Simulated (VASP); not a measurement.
Method: PBE GGA, VASP's PBE PAW potentials (set 64) (plane waves; VASP).

A VASP calculation is set up with these files.

### KPOINTS
```
kpoints
0
G
 1 3 1
```

**INCAR**
```
# general
SYSTEM  = Sb2S3
PREC    = Accurate
ENCUT   = 180
LREAL   = Auto   # projection in real space or not
LASPH   = .TRUE.

# electronic loop
EDIFF   = 1E-6   # SCF stop (eV)
NELM    = 100   # most electronic steps
ALGO    = Normal
LMAXMIX = 4   # l cut-off of mixed one-centre charges

# smearing
ISMEAR  = -1   # Fermi-Dirac
SIGMA   = 0.05   # width (eV)

# functional
GGA     = PE

# ions
IBRION  = 2
NSW     = 50   # most ionic steps
ISIF    = 3
EDIFFG  = -0.01   # ionic stop

# output
LWAVE   = .FALSE.
LCHARG  = .FALSE.
```

### POSCAR
```
Sb2S3
1.0
 12.0137020000   0.0000000000   0.0000000000
  0.0000000000   3.9143200000   0.0000000000
  0.0000000000   0.0000000000  11.5728850000
Sb S
8 12
Direct
  0.8573500000   0.7500000000   0.4655800000
  0.1426500000   0.2500000000   0.5344200000
  0.6426500000   0.2500000000   0.9655800000
  0.3573500000   0.7500000000   0.0344200000
  0.9669400000   0.2500000000   0.1730800000
  0.0330600000   0.7500000000   0.8269200000
  0.5330600000   0.7500000000   0.6730800000
  0.4669400000   0.2500000000   0.3269200000
  0.8759300000   0.7500000000   0.0614700000
  0.1240700000   0.2500000000   0.9385300000
  0.6240700000   0.2500000000   0.5614700000
  0.3759300000   0.7500000000   0.4385300000
  0.0485400000   0.7500000000   0.3792300000
  0.9514600000   0.2500000000   0.6207700000
  0.4514600000   0.2500000000   0.8792300000
  0.5485400000   0.7500000000   0.1207700000
  0.3002500000   0.2500000000   0.1885500000
  0.6997500000   0.7500000000   0.8114500000
  0.1997500000   0.7500000000   0.6885500000
  0.8002500000   0.2500000000   0.3114500000
```

POTCAR, in this order: Sb S (PBE.64 set). Program: vasp_std.

The run wrote:

OSZICAR:
```
...
DAV:   4    -0.890231271168E+02    0.26167E-04   -0.47406E-05   344   0.207E-02    0.280E-02
DAV:   5    -0.890231193290E+02    0.77878E-05   -0.81989E-06   279   0.102E-02    0.126E-02
DAV:   6    -0.890231166684E+02    0.26606E-05   -0.33571E-06   224   0.534E-03    0.835E-03
DAV:   7    -0.890231165210E+02    0.14739E-06   -0.64933E-07   140   0.260E-03
  15 F= -.89023117E+02 E0= -.89023116E+02  d E =-.249570E-02
       N       E                     dE             d eps       ncg     rms          rms(c)
DAV:   1    -0.890245196079E+02   -0.14029E-02   -0.32044E-01   268   0.167E+00    0.452E-01
DAV:   2    -0.890258335133E+02   -0.13139E-02   -0.24878E-02   336   0.457E-01    0.214E-01
DAV:   3    -0.890256390100E+02    0.19450E-03   -0.68787E-04   309   0.873E-02    0.152E-01
DAV:   4    -0.890255286616E+02    0.11035E-03   -0.32702E-04   344   0.535E-02    0.684E-02
DAV:   5    -0.890255097458E+02    0.18916E-04   -0.44635E-05   298   0.237E-02    0.359E-02
DAV:   6    -0.890255056560E+02    0.40898E-05   -0.26177E-05   328   0.146E-02    0.224E-02
DAV:   7    -0.890255038985E+02    0.17574E-05   -0.73783E-06   325   0.828E-03    0.693E-03
DAV:   8    -0.890255030649E+02    0.83360E-06   -0.12042E-06   143   0.342E-03
  16 F= -.89025503E+02 E0= -.89025502E+02  d E =-.238654E-02
       N       E                     dE             d eps       ncg     rms          rms(c)
DAV:   1    -0.890255726651E+02   -0.68767E-04   -0.47302E-02   268   0.642E-01    0.173E-01
DAV:   2    -0.890257657193E+02   -0.19305E-03   -0.36484E-03   336   0.175E-01    0.810E-02
DAV:   3    -0.890257370475E+02    0.28672E-04   -0.98767E-05   317   0.331E-02    0.584E-02
DAV:   4    -0.890257202683E+02    0.16779E-04   -0.50412E-05   344   0.208E-02    0.255E-02
DAV:   5    -0.890257167263E+02    0.35420E-05   -0.64845E-06   298   0.927E-03    0.136E-02
DAV:   6    -0.890257155129E+02    0.12134E-05   -0.38363E-06   242   0.572E-03    0.859E-03
DAV:   7    -0.890257150186E+02    0.49434E-06   -0.87914E-07   148   0.323E-03
  17 F= -.89025715E+02 E0= -.89025714E+02  d E =-.259850E-02
       N       E                     dE             d eps       ncg     rms          rms(c)
DAV:   1    -0.890263281205E+02   -0.61261E-03   -0.61205E-02   268   0.718E-01    0.215E-01
DAV:   2    -0.890266527383E+02   -0.32462E-03   -0.45676E-03   336   0.193E-01    0.901E-02
DAV:   3    -0.890266248683E+02    0.27870E-04   -0.97490E-05   344   0.312E-02    0.656E-02
DAV:   4    -0.890266079082E+02    0.16960E-04   -0.36045E-05   312   0.180E-02    0.249E-02
DAV:   5    -0.890266061965E+02    0.17117E-05   -0.45262E-06   288   0.674E-03    0.738E-03
DAV:   6    -0.890266047774E+02    0.14191E-05   -0.20581E-06   176   0.439E-03    0.284E-03
DAV:   7    -0.890266044816E+02    0.29585E-06   -0.40011E-07   149   0.218E-03
  18 F= -.89026604E+02 E0= -.89026604E+02  d E =-.889463E-03
       N       E                     dE             d eps       ncg     rms          rms(c)
DAV:   1    -0.890263423954E+02    0.26238E-03   -0.18330E-01   268   0.124E+00    0.373E-01
DAV:   2    -0.890273204858E+02   -0.97809E-03   -0.13699E-02   333   0.334E-01    0.155E-01
DAV:   3    -0.890272374787E+02    0.83007E-04   -0.29210E-04   344   0.541E-02    0.113E-01
DAV:   4    -0.890271892779E+02    0.48201E-04   -0.10523E-04   309   0.308E-02    0.434E-02
DAV:   5    -0.890271853796E+02    0.38983E-05   -0.13746E-05   304   0.116E-02    0.127E-02
DAV:   6    -0.890271824992E+02    0.28804E-05   -0.67078E-06   293   0.750E-03    0.615E-03
DAV:   7    -0.890271819628E+02    0.53636E-06   -0.59618E-07   176   0.270E-03
  19 F= -.89027182E+02 E0= -.89027181E+02  d E =-.146694E-02
       N       E                     dE             d eps       ncg     rms          rms(c)
DAV:   1    -0.890276950949E+02   -0.51260E-03   -0.29413E-02   268   0.508E-01    0.150E-01
DAV:   2    -0.890276755543E+02    0.19541E-04   -0.23540E-03   314   0.142E-01    0.782E-02
DAV:   3    -0.890276598397E+02    0.15715E-04   -0.10963E-04   344   0.305E-02    0.558E-02
DAV:   4    -0.890276519274E+02    0.79123E-05   -0.27358E-05   314   0.166E-02    0.219E-02
DAV:   5    -0.890276535449E+02   -0.16174E-05   -0.53725E-06   304   0.793E-03    0.839E-03
DAV:   6    -0.890276544389E+02   -0.89403E-06   -0.14064E-06   154   0.355E-03
  20 F= -.89027654E+02 E0= -.89027654E+02  d E =-.472476E-03
       N       E                     dE             d eps       ncg     rms          rms(c)
DAV:   1    -0.890277631530E+02   -0.10961E-03   -0.10715E-02   268   0.307E-01    0.892E-02
DAV:   2    -0.890277562413E+02    0.69117E-05   -0.85534E-04   314   0.857E-02    0.473E-02
DAV:   3    -0.890277508723E+02    0.53689E-05   -0.39054E-05   344   0.182E-02    0.341E-02
DAV:   4    -0.890277492488E+02    0.16235E-05   -0.10501E-05   314   0.102E-02    0.136E-02
DAV:   5    -0.890277505486E+02   -0.12998E-05   -0.18722E-06   184   0.483E-03    0.528E-03
DAV:   6    -0.890277512833E+02   -0.73477E-06   -0.70852E-07   134   0.251E-03
  21 F= -.89027751E+02 E0= -.89027751E+02  d E =-.569321E-03
       N       E                     dE             d eps       ncg     rms          rms(c)
DAV:   1    -0.890278890154E+02   -0.13847E-03   -0.39361E-03   268   0.187E-01    0.522E-02
DAV:   2    -0.890279138533E+02   -0.24838E-04   -0.31921E-04   336   0.518E-02    0.218E-02
DAV:   3    -0.890279129583E+02    0.89504E-06   -0.81584E-06   325   0.936E-03
  22 F= -.89027913E+02 E0= -.89027912E+02  d E =-.161675E-03
       N       E                     dE             d eps       ncg     rms          rms(c)
DAV:   1    -0.890279234837E+02   -0.96303E-05   -0.35228E-02   268   0.559E-01    0.154E-01
DAV:   2    -0.890281375441E+02   -0.21406E-03   -0.28135E-03   336   0.154E-01    0.685E-02
DAV:   3    -0.890281273368E+02    0.10207E-04   -0.75769E-05   325   0.283E-02    0.458E-02
DAV:   4    -0.890281213554E+02    0.59814E-05   -0.25074E-05   344   0.149E-02    0.227E-02
DAV:   5    -0.890281205220E+02    0.83344E-06   -0.51975E-06   301   0.788E-03
  23 F= -.89028121E+02 E0= -.89028120E+02  d E =-.369239E-03
       N       E                     dE             d eps       ncg     rms          rms(c)
DAV:   1    -0.890281798730E+02   -0.58518E-04   -0.38708E-03   268   0.186E-01    0.623E-02
DAV:   2    -0.890281807280E+02   -0.85498E-06   -0.27221E-04   328   0.505E-02    0.240E-02
DAV:   3    -0.890281765505E+02    0.41775E-05   -0.13113E-05   341   0.103E-02    0.159E-02
DAV:   4    -0.890281731300E+02    0.34205E-05   -0.26758E-06   192   0.548E-03    0.700E-03
DAV:   5    -0.890281721146E+02    0.10154E-05   -0.12001E-06   146   0.341E-03    0.328E-03
DAV:   6    -0.890281717661E+02    0.34853E-06   -0.20638E-07   134   0.169E-03
  24 F= -.89028172E+02 E0= -.89028171E+02  d E =-.512442E-04
       N       E                     dE             d eps       ncg     rms          rms(c)
DAV:   1    -0.890281796821E+02   -0.75675E-05   -0.10917E-03   268   0.989E-02    0.318E-02
DAV:   2    -0.890281798491E+02   -0.16699E-06   -0.76699E-05   328   0.270E-02    0.146E-02
DAV:   3    -0.890281785912E+02    0.12579E-05   -0.32898E-06   237   0.543E-03    0.957E-03
DAV:   4    -0.890281772319E+02    0.13594E-05   -0.13130E-06   146   0.383E-03    0.402E-03
DAV:   5    -0.890281767880E+02    0.44388E-06   -0.44073E-07   134   0.220E-03
  25 F= -.89028177E+02 E0= -.89028176E+02  d E =-.562660E-04
       N       E                     dE             d eps       ncg     rms          rms(c)
DAV:   1    -0.890282261233E+02   -0.48891E-04   -0.28341E-03   268   0.162E-01    0.464E-02
DAV:   2    -0.890282267100E+02   -0.58672E-06   -0.20804E-04   325   0.427E-02    0.237E-02
DAV:   3    -0.890282260558E+02    0.65420E-06   -0.95579E-06   328   0.918E-03
  26 F= -.89028226E+02 E0= -.89028225E+02  d E =-.492678E-04
```

File OUTCAR:
```
------------------------ aborting loop because EDIFF is reached ----------------------------------------
  FORCE on cell =-STRESS in cart. coord.  units (eV):
  Direction    XX          YY          ZZ          XY          YZ          ZX
  --------------------------------------------------------------------------------------
  Total        0.0169688     -0.0924017     -0.0508347      0.0000000      0.0000000      0.0000000
  in kB        0.0584642     -0.3183600     -0.1751452      0.0000000      0.0000000      0.0000000
  external PRESSURE =      -0.1450137 kB  Pullay stress =       0.0000000 kB
  volume of cell :      465.02
      direct lattice vectors                 reciprocal lattice vectors
    11.285021885  0.000000000  0.000000000     0.088613032  0.000000000  0.000000000
     0.000000000  3.825114553  0.000000000     0.000000000  0.261430079 -0.000000000
     0.000000000  0.000000000 10.772719606     0.000000000 -0.000000000  0.092827070
  FREE ENERGIE OF THE ION-ELECTRON SYSTEM (eV)
  ---------------------------------------------------
  free  energy   TOTEN  =       -89.0282260558 eV

  energy  without entropy=      -89.0282248268  energy(sigma->0) =      -89.02822544

 reached required accuracy - stopping structural energy minimisation
```
(Selected blocks of OUTCAR.)

### CONTCAR
```
Sb2S3
   1.00000000000000
    11.2850218846551495    0.0000000000000000    0.0000000000000000
     0.0000000000000000    3.8251145530554900    0.0000000000000000
     0.0000000000000000    0.0000000000000000   10.7727196063136166
  Sb              S
     8    12
Direct
     0.8476463758012691    0.7500000000000000    0.4657637420980605
     0.1523536241987311    0.2500000000000000    0.5342362579019393
     0.6523536241987309    0.2500000000000000    0.9657637420980607
     0.3476463758012689    0.7500000000000000    0.0342362579019395
     0.9716500243635590    0.2500000000000000    0.1704253947154958
     0.0283499756364412    0.7500000000000000    0.8295746052845042
     0.5283499756364410    0.7500000000000000    0.6704253947154958
     0.4716500243635589    0.2500000000000000    0.3295746052845042
     0.8679053745014645    0.7500000000000000    0.0536315768360650
     0.1320946254985357    0.2500000000000000    0.9463684231639352
     0.6320946254985355    0.2500000000000000    0.5536315768360648
     0.3679053745014641    0.7500000000000000    0.4463684231639350
     0.0503457832010838    0.7500000000000000    0.3671818064098468
     0.9496542167989164    0.2500000000000000    0.6328181935901531
     0.4496542167989161    0.2500000000000000    0.8671818064098469
     0.5503457832010836    0.7500000000000000    0.1328181935901533
     0.2874313556466526    0.2500000000000000    0.1920683581911202
     0.7125686443533475    0.7500000000000000    0.8079316418088799
     0.2125686443533473    0.7500000000000000    0.6920683581911201
     0.7874313556466525    0.2500000000000000    0.3079316418088799
```

At this cut-off the stress carries a Pulay error, which pulls relaxed volumes low. Energy and stress use the plane-wave basis of the starting cell.

The structure comes from a computed database's Sb2S3 entry, a phase known from measurement. This run relaxes it. Symmetry was kept, so distortions that lower it aren't found. The k-mesh is coarse (spacing up to 0.58 per Å, 2π included), so the numbers may not be converged in it. The run is one of a series of settings (EDIFFG = -0.01, ENCUT = 180, IBRION = 2, ISIF = 3, NSW = 50 against the base run), some of them coarse on purpose.
